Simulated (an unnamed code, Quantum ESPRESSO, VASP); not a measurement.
**One structure in several programs: AlFeF₅ (Immm, 7 atoms in the cell)**

Self-consistent single point.

```yaml
crystal:
  lattice:
    - [-1.77737, 3.08604, 3.72423]
    - [1.77737, -3.08604, 3.72423]
    - [1.77737, 3.08604, -3.72423]
  atoms:
    - { symbol: Al, position: [0.50000, 0.50000, 0.00000] }
    - { symbol: Fe, position: [0.00000, 0.00000, 0.00000] }
    - { symbol: F, position: [0.79410, 0.50000, 0.29410] }
    - { symbol: F, position: [0.20590, 0.50000, 0.70590] }
    - { symbol: F, position: [0.25957, 0.25957, 0.00000] }
    - { symbol: F, position: [0.74043, 0.74043, 0.00000] }
    - { symbol: F, position: [0.50000, 0.00000, 0.50000] }
```
(The runs started spin-polarised and ended ferromagnetic.)

Shared settings, as the unnamed code writes them: kpoints.mp_grid.grid = 2 2 2; scf.occupations.method = fermi_dirac; scf.occupations.width = 0.05 eV. Potentials and cutoffs stand in the table.

```json
[
 {"code": "VASP", "model": "PBEsol, VASP's PBE PAW potentials (set 64)", "pressure (GPa)": "-10.22", "largest force (eV/Å)": "0.309", "size of the net moment (μB/atom)": "0.57", "cutoff": "400 eV"},
 {"code": "unnamed code", "model": "PBEsol, PAW files made with PBE", "pressure (GPa)": "0.43", "largest force (eV/Å)": "0.278", "size of the net moment (μB/atom)": "0.57", "cutoff": "420 eV"},
 {"code": "Quantum ESPRESSO", "model": "PBEsol, GBRV 1.5 ultrasoft (PBESOL) pseudopotentials", "pressure (GPa)": "1.16", "largest force (eV/Å)": "0.339", "size of the net moment (μB/atom)": "0.57", "cutoff": "50 Ry"}
]
```

Size of the force on each atom (eV/Å): Sizes of forces hide their directions.

```
code                Al1    Fe2     F3     F4     F5     F6     F7
----------------  -----  -----  -----  -----  -----  -----  -----
VASP              0.000  0.000  0.211  0.211  0.309  0.309  0.000
unnamed           0.000  0.000  0.163  0.163  0.278  0.278  0.000
Quantum ESPRESSO  0.000  0.000  0.229  0.229  0.339  0.339  0.000
```

On the unnamed code's run: with one magnetic atom in the cell only a parallel order is possible.

The spread over the programs that give each value: pressure within 11.38 GPa; largest force within 0.061 eV/Å; size of the net moment within 0.00 μB/atom.

The unnamed code's pressure is given at a fixed set of plane waves, as the other plane-wave codes print theirs; with its correction for the finite basis it is 0.90 GPa (the shift of 0.47 GPa shows how far the cutoff is from converged). In the pressure, VASP (by 10.65) lies more than 1 GPa from the median of the plane-wave programs.

On the base mesh (4 4 4) the same programs gave: the unnamed code pressure 0.49 GPa; Quantum ESPRESSO pressure 1.20 GPa, gap on the mesh 0.362 eV; VASP pressure -10.32 GPa.

VASP's run is marked for a possible Pulay error in its stress at this cutoff; no cutoff test was made.

The starting cell comes from a database of computed structures (which also holds hypothetical and non-ambient phases and stackings), without a prior relaxation at this level.

Keys are those of the unnamed code.
